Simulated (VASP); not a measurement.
# LuTi with r2SCAN-L: from relaxation to properties

What structure does LuTi take at this level, and what are its properties? The steps: rough relaxation of the start cell, relaxing cell and atoms (r2SCAN-L), second relaxation, single point with fields (r2SCAN-L), band structure (r2SCAN-L), total and projected DOS (r2SCAN-L), independent-particle dielectric function (r2SCAN-L) and self-consistent run (r2SCAN-L), changed input. The cell is invented: it takes the structure of a Materials Project entry for TiAl (space group 221 there), with some of its atoms replaced by other elements, volume scaled by an estimate. It may not be a known or stable phase.

Calculated with VASP 6.6.1; r2SCAN-L, 4f electrons in the core; plane waves and PAW (Lu_3, Ti_sv); invented cell.

This is a report of a sequence of runs, with most program output left out.

## 1. Starting point

Before any relaxation, the start is as follows. The structure is cubic, space group Pm-3m (No. 221). Conventional cell: a = 3.540 Å, b = 3.540 Å, c = 3.540 Å, α = 90.00°, β = 90.00°, γ = 90.00°. Lu has 8 Ti at 3.07 Å nearest. Ti has 8 Lu at 3.07 Å nearest. It derives from TiAl. it takes the structure of a Materials Project entry for TiAl (space group 221 there), with some of its atoms replaced by other elements, volume scaled by an estimate. Farther neighbours are not listed.

As a file:

```cif
data_structure
_symmetry_space_group_name_H-M 'Pm-3m'
_symmetry_Int_Tables_number 221
_cell_length_a 3.5399
_cell_length_b 3.5399
_cell_length_c 3.5399
_cell_angle_alpha 90.000
_cell_angle_beta 90.000
_cell_angle_gamma 90.000
_cell_volume 44.36
loop_
_atom_site_label
_atom_site_type_symbol
_atom_site_symmetry_multiplicity
_atom_site_Wyckoff_symbol
_atom_site_fract_x
_atom_site_fract_y
_atom_site_fract_z
_atom_site_occupancy
Lu1 Lu 1 b 0.50000 0.50000 0.50000 1
Ti1 Ti 1 a 0.00000 0.00000 0.00000 1
```

## 2. Rough relaxation of the start cell

The start is only an estimate, so a cheap relaxation brings it near a minimum before any careful run.

The input, INCAR:

```
SYSTEM = LuTi
PREC = Normal
ENCUT = 400
EDIFF = 1E-05
NELM = 60
ISMEAR = 1
SIGMA = 0.2
LREAL = .FALSE.
ALGO = Normal
METAGGA = R2SCANL
LASPH = .TRUE.
NBANDS = 16
LORBIT = 11
LWAVE = .FALSE.
LCHARG = .FALSE.
IBRION = 2
NSW = 40
ISIF = 3
EDIFFG = -0.04
```

The input, POSCAR:

```
LuTi
1.0
    3.5398850000      0.0000000000      0.0000000000
    0.0000000000      3.5398850000      0.0000000000
    0.0000000000      0.0000000000      3.5398850000
Lu Ti
1 1
Direct
    0.5000000000      0.5000000000      0.5000000000
    0.0000000000      0.0000000000      0.0000000000
```

The input, KPOINTS:

```
Automatic mesh
0
Gamma
5 5 5
0 0 0
```

PAW data sets: Lu_3 and Ti_sv (PBE family, release 64).

Command:

```console
$ mpirun -np 1 vasp_std
```

It took 58 s on 1 MPI rank of Intel Xeon Platinum 8375C at 2.90GHz (Ice Lake), shared host; peak memory 0.12 GiB.

The data set Lu_3 holds the 4f electrons frozen in the core, so no f bands or f moments appear. This run has no spin polarisation. Its electron count is odd, so without a moment it is a metal by construction. The k-mesh is coarse for a metal. This relaxation is a rough one on cheap settings, only to bring the start near its minimum. The PAW data sets were made with PBE, which is usual practice but a small mismatch for other functionals. The run keeps the 48 symmetry operations of its start, so it cannot find a distortion of lower symmetry.

Relaxation path:

```csv
step,energy less that of the first step (eV),largest force (eV/Å),pressure (GPa),volume (Å³)
1,0.0000,0.0000,0.84,44.36
2,-0.0014,0.0000,-0.22,45.11
```

```csv
"conventional cell, symmetrised",before,after,change
a (Å),3.540,3.560,+0.6 %
b (Å),3.540,3.560,+0.6 %
c (Å),3.540,3.560,+0.6 %
volume (Å³/atom),22.18,22.55,+1.7 %
```

The relaxed structure:

```cif
data_structure
_symmetry_space_group_name_H-M 'P 1'
_symmetry_Int_Tables_number 1
_cell_length_a 3.5597
_cell_length_b 3.5597
_cell_length_c 3.5597
_cell_angle_alpha 90.000
_cell_angle_beta 90.000
_cell_angle_gamma 90.000
_cell_volume 45.11
loop_
_atom_site_label
_atom_site_type_symbol
_atom_site_fract_x
_atom_site_fract_y
_atom_site_fract_z
_atom_site_occupancy
Lu1 Lu 0.50000 0.50000 0.50000 1
Ti2 Ti 0.00000 0.00000 0.00000 1
```

Numbers from this step:

- electrons: 21
- bands: 16
- irreducible k-points: 10
- symmetry operations: 48
- free energy (TOTEN): -139.3735 eV
- energy at zero smearing: -139.3683 eV
- Fermi energy: 4.943 eV
- pressure: -0.2243 GPa
- metallic: yes
- SCF cycles over all ionic steps: 23

It ends with forces that vanish by symmetry and a pressure of -0.22 GPa.

## 3. Relaxing cell and atoms (r2SCAN-L)

Properties are meant for the cell that this level of theory prefers, so cell and atoms are relaxed first (ISIF = 3) until forces and stress are small; EDIFFG sets the threshold.

The input, INCAR:

```
SYSTEM = LuTi
PREC = Accurate
ENCUT = 400
EDIFF = 1E-06
NELM = 100
ISMEAR = 1
SIGMA = 0.2
LREAL = .FALSE.
ALGO = Normal
METAGGA = R2SCANL
LASPH = .TRUE.
NBANDS = 16
LORBIT = 11
LWAVE = .FALSE.
LCHARG = .FALSE.
IBRION = 2
NSW = 60
ISIF = 3
EDIFFG = -0.01
```

The input, POSCAR:

```
LuTi
1.0
    3.5597186791      0.0000000000      0.0000000000
    0.0000000000      3.5597186791      0.0000000000
    0.0000000000      0.0000000000      3.5597186791
Lu Ti
1 1
Direct
    0.5000000000      0.5000000000      0.5000000000
    0.0000000000      0.0000000000      0.0000000000
```

The input, KPOINTS:

```
Automatic mesh
0
Gamma
6 6 6
0 0 0
```

Command:

```console
$ mpirun -np 1 vasp_std
```

The job ended after 1.8 min (1 MPI rank; peak memory 0.16 GiB).

Relaxation path:

```csv
step,energy less that of the first step (eV),largest force (eV/Å),pressure (GPa),volume (Å³)
1,0.0000,0.0000,0.68,45.11
2,-0.0009,0.0000,-0.25,45.74
3,-0.0010,0.0000,-0.03,45.58
```

```csv
"conventional cell, symmetrised",before,after,change
a (Å),3.560,3.572,+0.3 %
b (Å),3.560,3.572,+0.3 %
c (Å),3.560,3.572,+0.3 %
volume (Å³/atom),22.55,22.79,+1.0 %
```

Final coordinates:

```cif
data_structure
_symmetry_space_group_name_H-M 'P 1'
_symmetry_Int_Tables_number 1
_cell_length_a 3.5721
_cell_length_b 3.5721
_cell_length_c 3.5721
_cell_angle_alpha 90.000
_cell_angle_beta 90.000
_cell_angle_gamma 90.000
_cell_volume 45.58
loop_
_atom_site_label
_atom_site_type_symbol
_atom_site_fract_x
_atom_site_fract_y
_atom_site_fract_z
_atom_site_occupancy
Lu1 Lu 0.50000 0.50000 0.50000 1
Ti2 Ti 0.00000 0.00000 0.00000 1
```

This step gave:

```
irreducible k-points            : 20
free energy (TOTEN)             : -139.3811 eV
energy at zero smearing         : -139.3818 eV
Fermi energy                    : 4.839 eV
pressure                        : -0.02589 GPa
SCF cycles over all ionic steps : 33
```

It ends with forces that vanish by symmetry and a pressure of -0.03 GPa.

## 4. Second relaxation

A relaxation keeps the plane waves of the cell it began with, so it is repeated from the new cell, on a basis made for it.

INCAR is that of step 3.

The input, POSCAR:

```
LuTi
1.0
    3.5720902671      0.0000000000      0.0000000000
    0.0000000000      3.5720902671      0.0000000000
    0.0000000000      0.0000000000      3.5720902671
Lu Ti
1 1
Direct
    0.5000000000      0.5000000000      0.5000000000
    0.0000000000      0.0000000000      0.0000000000
```

KPOINTS is that of step 3.

Command:

```console
$ mpirun -np 1 vasp_std
```

The job ended after 48 s (1 MPI rank; peak memory 0.15 GiB).

Little changed from the start: no atom moved by 0.005 Å and no cell edge by 0.1 %.

Numbers from this step:

| Property | Result |
| --- | --- |
| free energy (TOTEN) | -139.3824 eV |
| energy at zero smearing | -139.3830 eV |
| pressure | -0.01513 GPa |
| SCF cycles over all ionic steps | 16 |

It ends with forces that vanish by symmetry and a pressure of -0.02 GPa. The volume moved by under 0.01 %: the run met its threshold at the first step.

## 5. Single point with fields (r2SCAN-L)

The relaxed cell gets a fresh self-consistent run, on a basis set for its own volume, to fix the density and to check the remaining stress.

INCAR, as its differences from that of step 4:

```diff
@@ -14,6 +14,5 @@
 LWAVE = .FALSE.
-LCHARG = .FALSE.
-IBRION = 2
-NSW = 60
-ISIF = 3
-EDIFFG = -0.01
+LCHARG = .TRUE.
+ISIF = 2
+LELF = .TRUE.
+LVHAR = .TRUE.
```

POSCAR is that of step 4.

KPOINTS is that of step 4.

Command:

```console
$ mpirun -np 1 vasp_std
```

Elapsed: 56 s, on 1 MPI rank; peak memory 0.15 GiB.

This step gave:

```
SCF cycles : 16
```

Valence electrons inside each PAW sphere by angular momentum. Sphere charges, by row:

```csv
atom,s (e),p (e),d (e),tot (e)
Lu1,0.492,6.535,0.988,8.014
Ti2,2.208,6.087,1.802,10.1
```

ELF in the ac plane at fractional y = 0.000, with atoms of Ti within 0.2 Å of it. It is the smooth field of the valence electrons, not physical close to the nuclei.

Ten even steps from '0' (0.12) to '9' (0.97), each cell a mean:
```
98520267520258
65200367520135
22001356530002
10013455542100
33344444444433
66665433345666
66665433345666
44454443444544
11113445443111
21001456531001
54200366520024
97410267520258
99621257521379
```
Columns run along a (3.6 Å), rows up along c (3.6 Å). Atoms in or near the plane, at fractional coordinates: Ti at (0.00, 0.00).

Electrostatic potential energy in the ac plane at fractional y = 0.000, with atoms of Ti within 0.2 Å of it. With pseudopotentials it is smooth inside the atoms' cores, unlike the true potential.

Values in eV, 13 rows by 14 columns, each cell a mean:
```
-60 -57 -46 -24  -5   0   2   3   2  -1  -8 -30 -49 -58
-52 -47 -34 -15  -3   0   2   3   2   0  -5 -19 -37 -48
-29 -24 -14  -5  -1   1   2   3   2   1  -2  -7 -16 -25
 -6  -5  -3  -1   1   1   2   2   2   1   0  -1  -3  -5
  0   0   1   1   2   2   2   2   2   2   1   1   1   0
  3   3   3   2   2   2   1   1   1   2   2   3   3   3
  3   3   3   3   2   2   1   1   1   2   2   3   3   3
  1   1   2   2   2   2   2   2   2   2   2   2   2   1
 -4  -3  -2   0   1   2   2   2   2   1   1  -1  -2  -3
-20 -17  -9  -3  -1   1   2   2   2   1  -1  -4 -11 -18
-46 -41 -29 -11  -2   1   2   3   2   0  -4 -15 -31 -43
-59 -56 -44 -22  -5   0   2   3   2  -1  -8 -28 -47 -57
-60 -59 -50 -27  -6   0   2   3   2  -1 -10 -34 -53 -60
```
Columns run along a (3.6 Å; values clipped at the 3rd and 97th percentile), rows up along c (3.6 Å). Atoms in or near the plane, at fractional coordinates: Ti at (0.00, 0.00).

Valence density in the ac plane at fractional y = 0.000, with atoms of Ti within 0.2 Å of it. It is the smooth field of the valence electrons, not physical close to the nuclei.

Ten steps, logarithmic in the rise over the least value, from '_' (0 e/Å³) to '@' (14 e/Å³), each cell a mean:
```
@@%%##==..__________::++##%%
####++::..__________..--++##
====::..______________..--==
....____________________....
____________________________
____________________________
____________________________
____________________________
....______________________..
----::________________..::--
##**==::____________..::++**
@@%%**--..__________::==##%%
@@@@##==..__________::++%%@@
```
Columns run along a (3.6 Å), rows up along c (3.6 Å). Atoms in or near the plane, at fractional coordinates: Ti at (0.00, 0.00).

In this run the pressure is -0.02 GPa, small enough to go on.

## 6. Band structure (r2SCAN-L)

Levels along the symmetry lines show where the bands peak and cross; KPOINTS_OPT computes them in the converged potential.

INCAR, as its differences from that of step 5:

```diff
@@ -11,8 +11,5 @@
 LASPH = .TRUE.
-NBANDS = 16
+NBANDS = 22
 LORBIT = 11
 LWAVE = .FALSE.
-LCHARG = .TRUE.
-ISIF = 2
-LELF = .TRUE.
-LVHAR = .TRUE.
+LCHARG = .FALSE.
```

POSCAR is that of step 5.

KPOINTS is that of step 5.

The input, KPOINTS_OPT:

```
Line mode
16
Line-mode
Reciprocal
  0.00000000   0.00000000   0.00000000 GAMMA
  0.00000000   0.50000000   0.00000000 X

  0.00000000   0.50000000   0.00000000 X
  0.50000000   0.50000000   0.00000000 M

  0.50000000   0.50000000   0.00000000 M
  0.00000000   0.00000000   0.00000000 GAMMA

  0.00000000   0.00000000   0.00000000 GAMMA
  0.50000000   0.50000000   0.50000000 R

  0.50000000   0.50000000   0.50000000 R
  0.00000000   0.50000000   0.00000000 X

  0.50000000   0.50000000   0.00000000 M
  0.50000000   0.50000000   0.50000000 R
```

Command:

```console
$ mpirun -np 1 vasp_std
```

The job ended after 72 s (1 MPI rank; peak memory 0.16 GiB).

Spin-orbit coupling is off here; with elements this heavy it splits and shifts levels by tenths of an eV or more.

Numbers from this step:

```yaml
scf_cycles: 17
bands: 22
pressure: -0.007697 GPa
```

The electronic bands at the labelled points (eV, zero at the Fermi level; # counts the bands kept):

```csv
point,#1,#2,#3,#4,#5,#6,#7
Γ,-6.00,-1.75,-1.75,1.14,1.14,1.14,3.39
0.53 of the way,-4.93,-1.51,-1.16,0.99,0.99,1.37,2.37
X,-3.12,-2.44,-0.23,0.91,0.91,1.10,1.59
0.53 of the way,-2.53,-2.29,-0.14,0.26,0.36,0.45,2.20
M,-2.40,-2.26,-0.02,-0.02,0.76,0.76,2.04
0.47 of the way,-4.02,-1.37,-0.73,0.46,0.47,1.01,2.37
Γ,-6.00,-1.75,-1.75,1.14,1.14,1.14,3.39
0.47 of the way,-3.70,-0.79,-0.79,0.10,0.28,0.28,3.07
R,-0.48,-0.48,-0.48,-0.30,-0.30,-0.30,2.08
0.47 of the way,-1.68,-1.67,-0.52,-0.22,0.10,0.12,2.21
X,-3.12,-2.44,-0.23,0.91,0.91,1.10,1.59
jump to M,-2.40,-2.26,-0.02,-0.02,0.76,0.76,2.04
0.47 of the way,-1.72,-1.44,-0.24,-0.24,0.23,0.23,2.06
R,-0.48,-0.48,-0.48,-0.30,-0.30,-0.30,2.08
```

Of the projections kept (Lu, Ti), the largest for each band there; the rest of the weight can lie on other orbitals:

```csv
point,#1,#2,#3,#4,#5,#6,#7
Γ,Lu 0.73,Ti 0.59,Ti 0.59,Ti 0.87,Ti 0.87,Ti 0.87,Ti 0.52
X,Lu 0.85,Lu 0.56,Ti 1.00,Ti 0.93,Ti 0.93,Lu 1.00,Ti 1.00
M,Lu 0.52,Lu 0.53,Ti 0.72,Ti 0.72,Lu 0.79,Lu 0.79,Ti 1.00
Γ,Lu 0.73,Ti 0.59,Ti 0.59,Ti 0.87,Ti 0.87,Ti 0.87,Ti 0.52
R,Lu 0.82,Lu 0.82,Lu 0.82,Ti 0.72,Ti 0.72,Ti 0.72,Ti 1.00
X,Lu 0.85,Lu 0.56,Ti 1.00,Ti 0.93,Ti 0.93,Lu 1.00,Ti 1.00
```

There is no gap at this level.

## 7. Total and projected DOS (r2SCAN-L)

A density of states needs more k-points than a total energy; ISMEAR = -5 takes tetrahedra, and LORBIT projects the states on the PAW spheres. The mesh is finer than in the run before.

INCAR, as its differences from that of step 6:

```diff
@@ -5,3 +5,3 @@
 NELM = 100
-ISMEAR = 1
+ISMEAR = -5
 SIGMA = 0.2
@@ -15 +15,2 @@
 LCHARG = .FALSE.
+NEDOS = 2001
```

POSCAR is that of step 6.

The input, KPOINTS:

```
Automatic mesh
0
Gamma
9 9 9
0 0 0
```

Command:

```console
$ mpirun -np 1 vasp_std
```

Wall time 34 s (1 MPI rank); peak memory 0.16 GiB.

The DOS at the Fermi level is high for the number of transition-metal atoms. It is one value on this mesh and may be a narrow spike; if it stands, a magnetic instability is possible, which a run without spin can't show. With tetrahedra the forces and stress of a metal are not exact derivatives of the energy.

This step gave:

```
SCF cycles             : 16
irreducible k-points   : 35
free energy (TOTEN)    : -139.3857 eV
Fermi energy           : 4.858 eV
pressure               : -0.1800 GPa
DOS at the Fermi level : 5.408 states/eV/cell
```

(Part 1 of 2 ends here.)

[Lines on the potential files, build, host, timing and source positions are cut from VASP's logs without a mark.]

[Logs are printed without paths, hosts, clocks, repeated set-up lines and the standing remarks that a program may print on its own settings, such as how far it seeks lower states.]

[Hosts, paths, dates, database ids (printed as entryN), source tags and the programs' standing remarks are cut or masked in the printed files.]

[A measured line is paired with the nearest computed mode of its activity, which favours agreement.]

[In band tables of VASP the shares of atoms and orbitals are scaled to a sum of 1 inside the atoms' spheres.]
